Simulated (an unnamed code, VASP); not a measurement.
# W (W(100) film of 2 layers): VASP beside the unnamed code

Aim: how closely do two programs agree when they are given the same cell, functional and k mesh? The cell is taken from a series of runs on this material, whose earlier steps may have relaxed, scaled, displaced or heated it; both programs get it as it stands.

Method: plane waves, with VASP 6.6.1 beside it; PBE, in the unnamed code.

## (1) The structure

The cell holds 2 atoms: 2 W. Its edges and angles: a = 3.182 Å, b = 3.182 Å, c = 26.960 Å, α = 90.0°, β = 90.0°, γ = 90.0°. It derives from W. Vacuum lies along c.

## (2) the unnamed code: zone-centre phonons, PBE

The unnamed code runs on its default PAW (the set named soft_2) files.

Second derivatives magnify differences that forces hide, and they need a tight electronic threshold.

input.yaml

```yaml
crystal:
  lattice:
    - [3.1823199334, 0.0, 0.0]
    - [0.0, 3.1823199334, 0.0]
    - [0.0, 0.0, 26.9599998888]
  atoms:
    - { symbol: W, position: [0.0, 0.0, 0.2120005503] }
    - { symbol: W, position: [0.5, 0.5, 0.2546166623] }
  periodic: [true, true, false]
kpoints:
  mp_grid: { grid: [6, 6, 1] }
hamiltonian:
  xc: pbe
scf:
  occupations: { method: methfessel_paxton, width: 0.2 }
output:
  eigenvalues: true
phonons:
  method: dfpt
  qmesh: [2, 2, 1]
  temperatures: { t_max: 1000, t_step: 50 }
  qpath:
    path: [[0.0, 0.0, 0.0], [0.0, 0.5, 0.0], [0.5, 0.5, 0.0], [0.0, 0.0, 0.0]]
    npoints: 10
```

On the command line:

```sh
$ dft run input.yaml --threads 4 --pin off --max-ram 16384MiB --backend cpu --events-out ev --progress --plain --runs-dir out
```

Numbers of over 12 decimals in the logs are rounded to 6 here.

The program printed:

```text
Warning: crystal.symmetry: narrowed to the stabiliser of the run's FFT grids — unitary ops 16 → 8. A phonons.method: dfpt run fills in the rows of the dynamical matrix that it does not solve by its symmetry operations, which is exact only for operations that map its FFT grids onto themselves: filled in by any other, the frequencies could depend on the order in which like atoms are typed, or, by more than the grids' own error, on where the crystal sits among the grids' points. Excluded: 8 operations. The run can therefore solve more perturbations, solve them on more k-points, or both, and cost more. [rest of the remark cut]
Engine: dft, aarch64-unknown-linux-gnu
Pseudopotentials: kind: paw
Pseudopotential: W, paw, valence charge 14, recommended cutoff 420 eV (normal), W.paw
Functional definition: PBE
  parameter kappa = 0.804
  parameter beta = 0.066725
  exchange = pbe_x(kappa = kappa, mu = beta*pi^2/3)
  correlation = pbe_c(beta = beta)
Crystal: 2 atoms, lattice volume = 273.028 Å³
Basis set: ecut = 420 eV, 5379 PW (Γ), exchange–correlation on 48×48×384 points (8 copies of the dense FFT grid, shifted against one another)
Bands: 18, of which v1, the nominal top of the filled ones, is band 14 counted from 1 (13 counted from 0)
Symmetry: 16 space group operations
k-points: 10 of 36 (irreducible under 8 space group operations)
Non-local potential: W, projectors of the file, l = 0: 3, l = 1: 2, l = 2: 2, l = 3: 1
PAW form: soft (Blöchl's): semilocal exchange-correlation on the pseudo side does not see the compensation charge
PAW one-centre angular grid: W, 590 points (default); XC on 64 Gauss nodes
Initial density: superposition of atomic densities (neutral atoms: chi_scale 0, normalization atom), corrected by the library's trained network
Initial wavefunctions: pseudopotential atomic-orbital guess
Functional: x = pbe(κ = 0.804, μ = 0.219515), c = pbe(β = 0.066725)
SCF iter   1: F=—  HF=-20765.365219 eV  |F-HF|=—  |Δ(HF+E_count)|=         —  Δρ=3.73e-3  dr2=2.21e-2  ethr=1.77e-3  ⟨swp⟩=10.3  Hψ=1311  notcnv=0
preconditioner: auto → LDOS  [insulator: Δε(μ)=0.185 eV  Ē_g=4.220 eV  σ=0.200 eV  W_gap=0.62  n_scr=16 (ndim 8)  ℏωp=7.8 eV  f_vac=0.787  D(μ)=1.55/eV (n_scr^D=8)  ε∞_Penn≈4.4  β→1.0]
SCF iter   2: F=—  HF=-20765.381402 eV  |F-HF|=—  |Δ(HF+E_count)|=   1.62e-2  S|Δr|=    0.00e0  Δρ=1.08e-3  dr2=4.85e-3  ethr=7.90e-5  ⟨swp⟩=3.8  Hψ=514  notcnv=0
SCF iter   3: F=—  HF=-20765.380966 eV  |F-HF|=—  |Δ(HF+E_count)|=   4.36e-4  S|Δr|=    0.00e0  Δρ=4.60e-4  dr2=1.50e-3  ethr=1.73e-5  ⟨swp⟩=3.4  Hψ=395  notcnv=0
SCF iter   4: F=—  HF=-20765.380749 eV  |F-HF|=—  |Δ(HF+E_count)|=   2.17e-4  S|Δr|=    0.00e0  Δρ=2.32e-4  dr2=2.88e-4  ethr=5.35e-6  ⟨swp⟩=2.8  Hψ=295  notcnv=0
SCF iter   5: F=—  HF=-20765.380683 eV  |F-HF|=—  |Δ(HF+E_count)|=   6.59e-5  S|Δr|=    0.00e0  Δρ=4.39e-5  dr2=1.85e-5  ethr=1.03e-6  ⟨swp⟩=3.0  Hψ=364  notcnv=0
SCF iter   6: F=—  HF=-20765.380678 eV  |F-HF|=—  |Δ(HF+E_count)|=   5.30e-6  S|Δr|=    0.00e0  Δρ=8.57e-6  dr2=7.74e-7  ethr=6.60e-8  ⟨swp⟩=3.6  Hψ=393  notcnv=0
SCF iter   7: F=—  HF=-20765.380798 eV  |F-HF|=—  |Δ(HF+E_count)|=   1.19e-4  S|Δr|=    0.00e0  Δρ=1.07e-6  dr2=2.55e-9  ethr=2.76e-9  ⟨swp⟩=3.5  Hψ=382  notcnv=0
SCF iter   8: F=—  HF=-20765.380798 eV  |F-HF|=—  |Δ(HF+E_count)|=   5.29e-9  S|Δr|=    0.00e0  Δρ=2.62e-7  dr2=1.66e-10  ethr=9.12e-12  ⟨swp⟩=4.7  Hψ=535  notcnv=0
SCF iter   9: F=-20765.380798 eV  HF=-20765.380798 eV  |F-HF|=1.16e-10  |Δ(HF+E_count)|=   1.54e-9  S|Δr|=    0.00e0  Δρ=4.37e-8  dr2=3.46e-12  ethr=1.00e-12  ⟨swp⟩=14.1  Hψ=1737  notcnv=0
SCF 1 converged in 9 iterations: F = -20765.380798 eV  dr2 = 3.46e-12
  greatest PAW one-centre occupation: 1.000 electrons in one spin orbital (limit 2), on the W atom at site 1 (counted from 0), in its partial waves of l = 0
NSCF: frozen V_eff on 10 k-points
NSCF: frozen V_eff on 16 k-points
DFPT response loops at q = (0, 0, 0) (fractional): preconditioner auto → none (partly filled bands, converged f_vac=0.779); β = 0.50; Broyden in place of MSR1
NSCF: frozen V_eff on 32 k-points
DFPT response loops at q = (0, -0.5, 0) (fractional): mixed as the last ones told, above
NSCF: frozen V_eff on 32 k-points
DFPT response loops at q = (-0.5, -0.5, 0) (fractional): mixed as the last ones told, above
SCF converged after 9 iterations
Stability not checked: this state was not tested for a lower state beside it, because cold or Methfessel-Paxton smearing, or corrected tetrahedra, fill the levels in a way that the test cannot read (fill_not_monotonic; see scf.lower_state_search)
Free energy (F): -20765.380798 eV
Harris-Foulkes:  -20765.380798 eV  (|F-HF|=1.16e-10)
Internal energy: -20765.386725 eV  (E = F + TS)
E sigma→0 (E₀):  -20765.382279 eV
Entropy (-TS):   0.005927 eV (2.964 meV/atom)
Fermi energy:    -4.229252 eV
Step filling:    the computed levels leave a gap of 0.0681 eV = 0.3 smearing widths at the electron count; against every level under it full and every level over it empty, smearing changes F+E_penalty+E_count by +2.573 meV and its σ→0 estimate by +1.091 meV
--- Per-component energies (eV) ---
  E_band       = -897.412064
  E_kinetic    = 894.741566
  E_local      = -42684.342700  (includes V_loc(G=0)·N_el)
  E_nonlocal   = 6.880952
  E_hartree    = 20803.617439
  E_xc         = -529.057423
  E_vxc        = -471.194242  (∫ρ·V_xc dr)
  E_paw        = -17125.988492  (= ΣΔE_a)
  E_vpaw       = -250.732252  (= ΣTr[D̂ρ^β])
  E_aug_tail   = -0.000124  (compensation charges beyond the density's cutoff)
  E_ewald      = 17868.762057
  E_smearing   = 0.005927  (= −TS)
  E_closure    = -0.000000  (closes the sum)
  Σ components = -20765.380798   (vs F -20765.380798, Δ=0.00e0)
--- Band table (eV; the first three rows and the last of 10) ---
  k-point 0: bands = [... 10 lower, -7.3969, -5.4223, -4.5440, -4.1904, -3.9091, -3.9091, -2.5246, -2.5246]
  k-point 1: bands = [... 10 lower, -7.3550, -5.9529, -5.0641, -4.4933, -4.3837, -3.0994, -2.9230, -1.5901]
  k-point 2: bands = [... 10 lower, -6.4454, -6.2840, -6.1139, -5.4204, -3.8789, -2.0586, -1.5704, -0.8263]
  k-point 9: bands = [... 10 lower, -5.7294, -5.7294, -4.5797, -4.5797, -2.5214, -2.5214, -0.8219, -0.8219]
--- Phonons (Γ-DFPT): 4 representative perturbations + reference (Σ response iterations 16) ---
  ASR residual: 8.163e-5 → 0.000e0 eV/Å²; symmetrization residual: 1.122e-5 eV/Å²
  The last average, over the group as it would stand without the narrowing to the FFT grids, took up to 4.136e-15 eV/Å² of the zone centre's force constants
  ASR residual per site (eV/Å²): 8.16e-5 8.16e-5
  Γ frequencies (cm⁻¹): 0.00 0.00 0.00 71.80 71.80 246.52
--- Phonons (arbitrary-q DFPT): 3 irreducible q on the 2×2×1 mesh ---
  q = [0.0000, 0.0000, 0.0000] (star 1, of the zone-centre solve; hermiticity 1.09e-6, symmetrization 1.56e-13, taken by the last average 6.92e-16): -0.00 -0.00 0.00 71.80 71.80 246.52
  q = [0.0000, -0.5000, 0.0000] (star 2, 6 solved perturbations on 16 of 36 k-point pairs; hermiticity 1.02e-6, symmetrization 1.95e-9, taken by the last average 4.06e-7): 76.98 76.98 122.26 122.26 212.47 212.47
  q = [-0.5000, -0.5000, 0.0000] (star 1, 4 solved perturbations in 52 linear systems a pass and spin channel, the states on 16 of 36 k-point pairs; hermiticity 9.69e-7, symmetrization 1.12e-8, taken by the last average 3.64e-8): 47.30 47.30 124.63 124.63 175.22 175.22
  sum rule: each row above includes the acoustic sum rule's correction from the zone centre's row sums; it moved no ω² by more than (0.35 cm⁻¹)²
  mesh force constants: q→R imaginary residual 2.71e-17; ASR residual 8.163e-5 → 0.000e0 eV/Å²; symmetrization residual 1.243e-14 eV/Å²
  interpolated dispersion: 31 rows × 6 modes
  density of states and harmonic sums: on the 20×20×1 q-mesh, interpolated from the force constants of a 2×2×1 supercell (no non-analytic term)
  largest difference from the sums on the solved wave vectors: F 8.83e-3 eV, S 1.34e-5 and C_V 1.34e-5 eV/K
  zero-point energy: 0.043984 eV/cell   skipped modes (ω ≤ 0): 44, of them read as no rigid motion or as one in doubt: 41 (6.800e-1 modes/cell left out, lowest -76.48 cm⁻¹)   left out of the sums: 1.15e-1 of the cell's modes: C_V's classical limit lies that fraction below 3 k_B per atom; for a crystal, a wire or a layer, F and S can be off by more, and a phonons.interpolated_qmesh denser along its periods is the remedy for the sampling
```

It took 30 s on 4 threads of Arm Neoverse V2, shared host; peak memory 0.85 GiB.

(Continued in part 2 of 2.)

[Lines on the potential files, build, host, timing and source positions are cut from VASP's logs without a mark.]

[Logs are printed without paths, hosts, clocks, repeated set-up lines and the standing remarks that a program may print on its own settings, such as how far it seeks lower states.]

[Hosts, paths, dates, database ids (printed as entryN), source tags and the programs' standing remarks are cut or masked in the printed files.]

[VASP runs that did not converge can be left out without a line of their own.]
